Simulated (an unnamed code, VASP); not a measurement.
# CuF in two plane-wave programs

Wanted: the spread between two codes on one cell, functional and k mesh. The cell is generated by rule, not measured, and may not be a known phase. The cell is taken from a series of runs on this material, whose earlier steps may have relaxed, scaled, displaced or heated it; both programs get it as it stands.

Main program and level: unnamed code; plane waves, with VASP 6.6.1 beside it; PBEsol.

The structure was built from a prototype and need not be the compound's stable phase.

## 1. The structure

The structure is monoclinic, space group P2_1 (No. 4). The conventional cell has a = 2.753 Å, b = 6.752 Å, c = 2.753 Å, α = 90.00°, β = 120.00°, γ = 90.00°. Nearest to Cu lie 2 F at 1.79 to 1.92 Å. F has 2 Cu at 1.79 to 1.92 Å nearest. Farther neighbours and most contacts between anions are not listed.

Coordinates:

```cif
data_structure
_symmetry_space_group_name_H-M 'P2_1'
_symmetry_Int_Tables_number 4
_cell_length_a 2.7534
_cell_length_b 6.7522
_cell_length_c 2.7534
_cell_angle_alpha 90.000
_cell_angle_beta 120.000
_cell_angle_gamma 90.000
_cell_volume 44.33
loop_
_atom_site_label
_atom_site_type_symbol
_atom_site_symmetry_multiplicity
_atom_site_Wyckoff_symbol
_atom_site_fract_x
_atom_site_fract_y
_atom_site_fract_z
_atom_site_occupancy
Cu1 Cu 2 a 0.14749 0.95297 0.60216 1
F1 F 2 a 0.27107 0.67203 0.64505 1
```

## 2. VASP: single point, PBEsol, pair 1

A single point takes one fixed geometry, so differences don't come from the geometry; what else differs is listed under the comparison.

Lines of VASP's logs that name or quote its potential files are left out.

INCAR reads:

```
SYSTEM = CuF
PREC = Accurate
ENCUT = 700
EDIFF = 1E-06
NELM = 120
ISMEAR = 1
SIGMA = 0.15
LREAL = .FALSE.
ALGO = Normal
GGA = PS
NBANDS = 32
LASPH = .TRUE.
LORBIT = 11
LWAVE = .FALSE.
LCHARG = .FALSE.
ISIF = 2
GGA_COMPAT = .FALSE.
EFERMI = MIDGAP
KPAR = 2
```

POSCAR reads:

```
CuF
1.0
    2.7533824351     -0.0000024657      0.0000000000
   -1.3766890822      2.3845003680      0.0000000000
    0.0000000000      0.0000000000      6.7521585394
Cu F
2 2
Direct
    0.1474879473      0.6021557738      0.0470340470
    0.8525120527      0.3978442262      0.5470340470
    0.2710735183      0.6450549585      0.3279659530
    0.7289264817      0.3549450415      0.8279659530
```

KPOINTS reads:

```
Automatic mesh
0
Gamma
15 15 6
0 0 0
```

PAW data sets: Cu_sv_GW and F (PBE family, release 64).

Started as:

```
> mpirun -np 2 vasp_std
```

Numbers of over 12 decimals in the logs are rounded to 6 here.

The log of the run:

```text
[banner, memory and clock lines left out]
running    2 mpi-ranks, on    1 nodes
 distrk:  each k-point on    1 cores,    2 groups
 distr:  one band on    1 cores,    1 groups

 POSCAR found type information on POSCAR CuF
 POSCAR found :  2 types and       4 ions
|                                                                             |
|               ----> ADVICE to this user running VASP <----                  |
|                                                                             |
|     You enforced a specific xc type in the INCAR file but a different       |
|     [... a line on the potential file left out ...]
|     I HOPE YOU KNOW WHAT YOU ARE DOING!                                     |
|                                                                             |

 LDA part: xc-table for (Slater+PW92), standard interpolation
 POSCAR, INCAR and KPOINTS ok, starting setup
 FFT: planning ... GRIDC
 FFT: planning ... GRID_SOFT
 FFT: planning ... GRID
 WAVECAR not read
 entering main loop
       N       E                     dE             d eps       ncg     rms          rms(c)
DAV:   1     0.107374188305E+04    0.10737E+04   -0.39534E+04 45064   0.559E+03
DAV:   2     0.894553259579E+02   -0.98429E+03   -0.95273E+03 49344   0.146E+03
DAV:   3    -0.128413454636E+02   -0.10230E+03   -0.10103E+03 54808   0.502E+02
DAV:   4    -0.183344093251E+02   -0.54931E+01   -0.54909E+01 43048   0.997E+01
DAV:   5    -0.185371198003E+02   -0.20271E+00   -0.20268E+00 46112   0.207E+01    0.119E+01
DAV:   6    -0.179106548496E+02    0.62646E+00   -0.26183E+01 51144   0.243E+02    0.104E+01
DAV:   7    -0.160591405355E+02    0.18515E+01   -0.85278E+00 44488   0.194E+02    0.274E+00
DAV:   8    -0.160809354296E+02   -0.21795E-01   -0.63251E-01 51784   0.920E+00    0.134E+00
DAV:   9    -0.160663904791E+02    0.14545E-01   -0.34886E-02 55768   0.712E+00    0.224E-01
DAV:  10    -0.160667534842E+02   -0.36301E-03   -0.76503E-03 53224   0.287E+00    0.147E-01
DAV:  11    -0.160664701516E+02    0.28333E-03   -0.84069E-04 57736   0.168E+00    0.327E-02
DAV:  12    -0.160664658062E+02    0.43454E-05   -0.11843E-04 49824   0.278E-01    0.858E-03
DAV:  13    -0.160664657764E+02    0.29784E-07   -0.51656E-06 28384   0.101E-01
   1 F= -.16066466E+02 E0= -.16067272E+02  d E =0.241796E-02
```

Parts of OUTCAR (step 2):

```text
ion  position               nearest neighbor table
   1  0.147  0.602  0.047-   4 1.79   3 1.92
   2  0.853  0.398  0.547-   3 1.79   4 1.92
   3  0.271  0.645  0.328-   2 1.79   1 1.92
   4  0.729  0.355  0.828-   1 1.79   2 1.92

  LATTYP: Found a hexagonal cell.
 ALAT       =     2.7533824351
 C/A-ratio  =     2.4523140895

 Subroutine GETGRP returns: Found  2 space group operations
 (whereof  1 operations were pure point group operations)

The static configuration has the point symmetry C_1 .
 The point group associated with its full space group is C_2 .

 Found    452 irreducible k-points:

   k-points           NKPTS =    452   k-points in BZ     NKDIM =    452   number of bands    NBANDS=     32

   dimension x,y,z NGX =    24 NGY =   24 NGZ =   60
   dimension x,y,z NGXF=    48 NGYF=   48 NGZF=  120

   ENCUT  =  700.0 eV  51.45 Ry    7.17 a.u.   5.94  5.94 14.57*2*pi/ulx,y,z

   NELECT =      52.0000    total number of electrons

 k-points in reciprocal lattice and weights: Automatic mesh
   0.00000000  0.00000000  0.00000000       0.001
   0.06666667 -0.00000000  0.00000000       0.001
  -0.00000000  0.06666667  0.00000000       0.001
  -0.06666667  0.06666667  0.00000000       0.001
   0.13333333 -0.00000000  0.00000000       0.001
  -0.00000000  0.13333333  0.00000000       0.001
  -0.13333333  0.13333333  0.00000000       0.001
   0.20000000 -0.00000000  0.00000000       0.001
   0.00000000  0.20000000  0.00000000       0.001
[...]
-0.40000000 -0.26666667  0.50000000       0.001
   0.33333333  0.33333333  0.50000000       0.001

 average (electrostatic) potential at core
       1 -91.3178       2 -91.3178       3 -76.0856       4 -76.0856

 E-fermi :   4.2465

 k-point     1 :       0.0000    0.0000    0.0000
  band No.  band energies     occupation
    ...
     22       2.4867      2.00000
     23       2.8586      2.00000
     24       2.8681      2.00000
     25       3.2337      2.00000
     26       3.2732      2.00000
     27       4.4031     -0.05829
     28       7.7023      0.00000
     29       9.8204      0.00000
     30      15.6141      0.00000
     31      17.8263      0.00000
    ...

 k-point     2 :       0.0667   -0.0000    0.0000
  band No.  band energies     occupation
    ...
     22       2.5362      2.00000
     23       2.8223      2.00000
     24       2.8514      2.00000
     25       3.2372      2.00000
     26       3.3184      2.00000
     27       4.4618     -0.06081
     28       7.7155      0.00000
     29      10.0441      0.00000
     30      15.6699      0.00000
     31      17.9107      0.00000
    ...

 k-point     3 :      -0.0000    0.0667    0.0000
  band No.  band energies     occupation
    ...
     22       2.4991      2.00000
     23       2.8003      2.00000
     24       2.9059      2.00000
     25       3.1685      2.00000
     26       3.3414      2.00000
     27       4.4506     -0.06620
     28       7.7052      0.00000
     29      10.0376      0.00000
     30      15.6861      0.00000
     31      17.9174      0.00000
    ...

  Total        0.7273830      0.3733679      2.3154906      0.5547276      0.0000000      0.0000000
  in kB       26.2885960     13.4940154     83.6849301     20.0485972      0.0000000      0.0000000
  external PRESSURE =      41.1558472 kB  Pullay stress =       0.0000000 kB

  energy-cutoff  :      700.00
  volume of cell :       44.33
      direct lattice vectors                 reciprocal lattice vectors
     2.753382435 -0.000002466  0.000000000     0.363189837  0.209687316  0.000000000
    -1.376689082  2.384500368  0.000000000     0.000000376  0.419375283  0.000000000
     0.000000000  0.000000000  6.752158539     0.000000000  0.000000000  0.148100788

 POSITION                                       TOTAL-FORCE (eV/Angst)
 -----------------------------------------------------------------------------------
     -0.42289      1.43584      0.31758         0.372152      0.198190      1.639084
      1.79958      0.94866      3.69366        -0.372152     -0.198190      1.639084
     -0.14167      1.53813      2.21448         0.496014      0.380625     -1.639084
      1.51836      0.84636      5.59056        -0.496014     -0.380625     -1.639084
 -----------------------------------------------------------------------------------
    total drift:                                0.000000      0.000000     -0.000713

  FREE ENERGIE OF THE ION-ELECTRON SYSTEM (eV)
  ---------------------------------------------------
  free  energy   TOTEN  =       -16.0664657764 eV

  energy  without entropy=      -16.0688837387  energy(sigma->0) =      -16.06727176

 total charge
# of ion       s       p       d       f       tot
--------------------------------------------------
    1        2.224   6.282   8.998   0.010  17.514
    2        2.224   6.282   8.998   0.010  17.514
    3        1.731   4.338   0.000   0.000   6.070
    4        1.731   4.338   0.000   0.000   6.070
--------------------------------------------------
tot          7.910  21.242  17.996   0.020  47.168

[... 3 further parts left out ...]
```

This run has no spin polarisation, so a moment on Cu, if there is one, isn't seen. The gap is under twice the smearing width, so the edge states are partly filled and the run can't tell a small gap from a semimetal. Methfessel-Paxton smearing is not meant for a cell with a gap.

## 3. The unnamed code: single point, PBEsol, pair 1

The unnamed code runs on its default PAW (the set named soft_2) files.

The same cell, functional, mesh and smearing now go to the unnamed code, which takes its cutoff from its data sets.

input.yaml reads:

```yaml
crystal:
  lattice:
    - [2.7533824351, -2.4657e-06, 0.0]
    - [-1.3766890822, 2.384500368, 0.0]
    - [0.0, 0.0, 6.7521585394]
  atoms:
    - { symbol: Cu, position: [0.1474879473, 0.6021557738, 0.047034047] }
    - { symbol: Cu, position: [0.8525120527, 0.3978442262, 0.547034047] }
    - { symbol: F, position: [0.2710735183, 0.6450549585, 0.327965953] }
    - { symbol: F, position: [0.7289264817, 0.3549450415, 0.827965953] }
kpoints:
  mp_grid: { grid: [15, 15, 6] }
hamiltonian:
  xc: pbesol
scf:
  occupations: { method: methfessel_paxton, width: 0.15 }
output:
  forces: true
  stress: true
  eigenvalues: true
```

Started as:

```
> dft run input.yaml --threads 4 --pin off --max-ram 7168MiB --backend cpu --events-out ev --progress --plain --runs-dir out
```

The log of the run:

```text
Engine: dft, aarch64-unknown-linux-gnu
Pseudopotentials: kind: paw
Pseudopotential: Cu, paw, valence charge 19, recommended cutoff 420 eV (normal), Cu.paw
Pseudopotential: F, paw, valence charge 7, recommended cutoff 420 eV (normal), F.paw
Functional definition: PBEsol
  exchange = pbesol_x
  correlation = pbesol_c
Crystal: 4 atoms, lattice volume = 44.331 Å³
Basis set: ecut = 420 eV, 857 PW (Γ), exchange–correlation on 40×40×96 points (8 copies of the dense FFT grid, shifted against one another)
Bands: 32, of which v1, the nominal top of the filled ones, is band 26 counted from 1 (25 counted from 0)
Symmetry: 2 space group operations
Space group: P21 (ITA 4), of the structure as read, at distance tolerance 3.5e-5 Å
k-points: 452 of 1350 (time reversal used)
Non-local potential: Cu, projectors of the file, l = 0: 3, l = 1: 2, l = 2: 3, l = 3: 1
Non-local potential: F, projectors of the file, l = 0: 2, l = 1: 2, l = 2: 1
PAW form: soft (Blöchl's): semilocal exchange-correlation on the pseudo side does not see the compensation charge
PAW frozen core: Cu, regenerated for the run's functional, and the local potential with it (the file was generated under x = pbe(κ = 0.804, μ = 0.219515), c = pbe(β = 0.066725))
PAW frozen core: F, regenerated for the run's functional, and the local potential with it (the file was generated under x = pbe(κ = 0.804, μ = 0.219515), c = pbe(β = 0.066725))
PAW one-centre angular grid: Cu, 590 points (default); XC on 64 Gauss nodes
PAW one-centre angular grid: F, 110 points (default); XC on 64 Gauss nodes
Initial density: superposition of atomic densities (neutral atoms: chi_scale 0, normalization atom), corrected by the library's trained network
Initial wavefunctions: pseudopotential atomic-orbital guess
Functional: x = pbesol(κ = 0.804, μ = 0.123457), c = pbesol(β = 0.046)
SCF iter   1: F=—  HF=-14776.231995 eV  |F-HF|=—  |Δ(HF+E_count)|=         —  Δρ=2.18e-2  dr2=1.24e-1  ethr=1.77e-3  ⟨swp⟩=5.1  Hψ=51510  notcnv=0
preconditioner: auto → LDOS  [insulator: Δε(μ)=0.181 eV  Ē_g=13.467 eV  σ=0.150 eV  W_gap=0.65  n_scr=24 (ndim 8)  ℏωp=33.5 eV  f_vac=0.036  D(μ)=0.25/eV (n_scr^D=2)  ε∞_Penn≈7.2  β→1.0]
SCF iter   2: F=—  HF=-14776.385747 eV  |F-HF|=—  |Δ(HF+E_count)|=   1.54e-1  S|Δr|=    0.00e0  Δρ=5.14e-2  dr2=6.50e-1  ethr=2.38e-4  ⟨swp⟩=2.0  Hψ=31796  notcnv=0  defer=748  recentre
SCF iter   3: F=—  HF=-14776.200117 eV  |F-HF|=—  |Δ(HF+E_count)|=   1.86e-1  S|Δr|=    0.00e0  Δρ=7.87e-3  dr2=1.47e-2  ethr=2.38e-4  ⟨swp⟩=2.0  Hψ=27432  notcnv=0  defer=748
SCF iter   4: F=—  HF=-14776.196702 eV  |F-HF|=—  |Δ(HF+E_count)|=   3.41e-3  S|Δr|=    0.00e0  Δρ=7.73e-4  dr2=7.05e-5  ethr=2.83e-5  ⟨swp⟩=2.0  Hψ=19829  notcnv=0  defer=267
automatic band count: iteration 4 solves 31 bands in place of 32: the levels show a gap, and the empty bands left out lie too high to hold charge; the band table lists the bands solved (type scf.n_extra_bands for more)
SCF iter   5: F=—  HF=-14776.196700 eV  |F-HF|=—  |Δ(HF+E_count)|=   2.23e-6  S|Δr|=    0.00e0  Δρ=1.45e-4  dr2=5.45e-6  ethr=1.36e-7  ⟨swp⟩=2.5  Hψ=26552  notcnv=0  defer=251
SCF iter   6: F=—  HF=-14776.196699 eV  |F-HF|=—  |Δ(HF+E_count)|=   3.80e-7  S|Δr|=    0.00e0  Δρ=3.66e-5  dr2=3.66e-7  ethr=1.05e-8  ⟨swp⟩=2.0  Hψ=17955  notcnv=0  defer=251
SCF iter   7: F=-14776.196699 eV  HF=-14776.196699 eV  |F-HF|=2.58e-10  |Δ(HF+E_count)|=   4.06e-8  S|Δr|=    0.00e0  Δρ=2.29e-6  dr2=1.04e-9  ethr=1.92e-10  ⟨swp⟩=7.3  Hψ=58160  notcnv=0
SCF 1 converged in 7 iterations: F = -14776.196699 eV  dr2 = 1.04e-9
  greatest PAW one-centre occupation: 1.000 electrons in one spin orbital (limit 2), on the Cu atom at site 1 (counted from 0), in its partial waves of l = 0
SCF converged after 7 iterations
Stability not checked: this state was not tested for a lower state beside it, because cold or Methfessel-Paxton smearing, or corrected tetrahedra, fill the levels in a way that the test cannot read (fill_not_monotonic; see scf.lower_state_search)
Free energy (F): -14776.196699 eV
Harris-Foulkes:  -14776.196699 eV  (|F-HF|=2.58e-10)
Internal energy: -14776.199118 eV  (E = F + TS)
E sigma→0 (E₀):  -14776.197304 eV
Entropy (-TS):   0.002419 eV (0.605 meV/atom)
Fermi energy:    10.264027 eV
Step filling:    the computed levels leave a gap of 0.1845 eV = 1.2 smearing widths at the electron count; against every level under it full and every level over it empty, smearing changes F+E_penalty+E_count by +0.959 meV and its σ→0 estimate by +0.354 meV
--- Per-component energies (eV) ---
  E_band       = -941.492965
  E_kinetic    = 1010.935914
  E_local      = -10464.427672  (includes V_loc(G=0)·N_el)
  E_nonlocal   = 953.608526
  E_hartree    = 4523.082486
  E_xc         = -330.409202
  E_vxc        = -427.220298  (∫ρ·V_xc dr)
  E_paw        = -3656.632855  (= ΣΔE_a)
  E_vpaw       = -1060.557195  (= ΣTr[D̂ρ^β])
  E_aug_tail   = 0.004568  (compensation charges beyond the density's cutoff)
  E_ewald      = -6812.858172
  E_core_change = 0.497290  (= ΣΔE_core)
  E_smearing   = 0.002419  (= −TS)
  E_closure    = 0.000000  (closes the sum)
  Σ components = -14776.196699   (vs F -14776.196699, Δ=0.00e0)
--- Forces (eV/Å), atoms counted from 1 ---
  atom   1  Cu     0.35371389     0.18481666     1.62003472
  atom   2  Cu    -0.35371389    -0.18481666     1.62003472
  atom   3  F      0.47934660     0.36836035    -1.62000429
  atom   4  F     -0.47934660    -0.36836035    -1.62000429
  max |Σ_I F_I| component: 6.09e-5 eV/Å
--- Stress (GPa, compression-positive) ---
        5.443836       1.932869       0.000000
        1.932869       4.206622       0.000000
        0.000000       0.000000      10.845050
  P = ⅓ Tr σ = 6.8318 GPa (68.318 kbar)
--- Band table (eV; the first three rows and the last of 452) ---
  k-point 0: bands = [... 22 lower, 8.8781, 8.8878, 9.2491, 9.2924, 10.4253, 13.7228, 15.8490, 21.6324, ... 1 higher]
  k-point 1: bands = [... 22 lower, 8.8991, 8.9210, 9.2237, 9.2617, 10.5665, 13.2961, 16.3237, 20.8795, ... 1 higher]
  k-point 2: bands = [... 22 lower, 8.9613, 8.9952, 9.1543, 9.1838, 10.9958, 12.4898, 17.2888, 19.6459, ... 1 higher]
  k-point 451: bands = [... 22 lower, 9.2410, 9.2410, 9.5431, 9.5431, 13.8175, 13.8175, 17.7682, 17.7682, ... 1 higher]
```

Elapsed: 10 s, on 4 threads of Arm Neoverse V2, shared host.

The column dr2 measures how far the density is from self-consistency, as an energy; F and HF (Harris–Foulkes) agree once it is small.

The run ends at a pressure of 6.83 GPa, with forces up to 1.7 eV/Å.

## 4. Differences

Known differences besides the potentials themselves: VASP's data sets are picked here by the valence electrons of the unnamed code's; the cutoff is 420 eV in the unnamed code and 700 eV in VASP; the unnamed code makes its cores anew for this functional, VASP keeps those of its PBE data sets. Total energies have different zeros and are not compared.

Compared:

```tsv
quantity	unnamed code	VASP	difference
pressure (GPa)	6.83	4.12	+2.72
```

Forces (eV/Å; atoms numbered as in POSCAR):

```tsv
atom	unnamed code x, y, z	VASP x, y, z
Cu1	0.354, 0.185, 1.620	0.372, 0.198, 1.639
Cu2	-0.354, -0.185, 1.620	-0.372, -0.198, 1.639
F3	0.479, 0.368, -1.620	0.496, 0.381, -1.639
F4	-0.479, -0.368, -1.620	-0.496, -0.381, -1.639
```

The forces differ by 17 meV/Å r.m.s., which is 1.7 % of the r.m.s. force of 0.995 eV/Å (both taken over all components).

## 5. The unnamed code: single point, PBEsol, pair 2

With cell and atoms fixed, the geometry can't cause a difference; cores, projectors, grids and the points listed under the comparison can.

The cell is taken from a series of runs on this material, whose earlier steps may have relaxed, scaled, displaced or heated it; both programs get it as it stands.

input.yaml, the sections that differ from step 3:

```yaml
crystal:
  lattice:
    - [2.7533824351, -2.4657e-06, 0.0]
    - [-1.3766890822, 2.384500368, 0.0]
    - [0.0, 0.0, 6.7521585394]
  atoms:
    - { symbol: Cu, position: [0.3220762638, 0.6392296682, 0.047034047] }
    - { symbol: Cu, position: [0.6554095971, 0.3058963349, 0.547034047] }
    - { symbol: F, position: [0.3709860631, 0.7584381428, 0.327965953] }
    - { symbol: F, position: [0.7043193964, 0.4251048095, 0.827965953] }
# kpoints, hamiltonian, scf, output: as in step 3
```

The log of the run:

```text
[...]
Crystal: 4 atoms, lattice volume = 44.331 Å³
Basis set: ecut = 420 eV, 857 PW (Γ), exchange–correlation on 40×40×96 points (8 copies of the dense FFT grid, shifted against one another)
Bands: 32, of which v1, the nominal top of the filled ones, is band 26 counted from 1 (25 counted from 0)
Symmetry: 1 space group operations
[...]
k-points: 676 of 1350 (time reversal used)
[...]
k-point 0: bands = [... 22 lower, 9.0264, 9.0653, 9.4089, 9.6143, 10.0140, 13.2711, 15.7514, 21.5859, ... 2 higher]
  k-point 1: bands = [... 22 lower, 9.0398, 9.0674, 9.4009, 9.6105, 10.1556, 12.8349, 16.2443, 20.8586, ... 2 higher]
  k-point 2: bands = [... 22 lower, 9.0646, 9.0708, 9.3979, 9.6022, 10.5599, 12.0113, 17.2542, 19.6479, ... 2 higher]
  k-point 675: bands = [... 22 lower, 9.3389, 9.4155, 9.6810, 9.8326, 13.4118, 14.0055, 17.2658, 18.0553, ... 2 higher]
[key lines of the parts left out:]
SCF converged after 9 iterations
Free energy (F): -14776.251394 eV
Fermi energy:    10.033935 eV
P = ⅓ Tr σ = 0.2364 GPa (2.364 kbar)
```

It took 21 s on 4 threads of Arm Neoverse V2, shared host.

The run ends at a pressure of 0.24 GPa, with forces up to 0.32 eV/Å.

(Continued in part 2 of 2.)

[Lines on the potential files, build, host, timing and source positions are cut from VASP's logs without a mark.]

[Logs are printed without paths, hosts, clocks, repeated set-up lines and the standing remarks that a program may print on its own settings, such as how far it seeks lower states.]

[Hosts, paths, dates, database ids (printed as entryN), source tags and the programs' standing remarks are cut or masked in the printed files.]

[VASP runs that did not converge can be left out without a line of their own.]
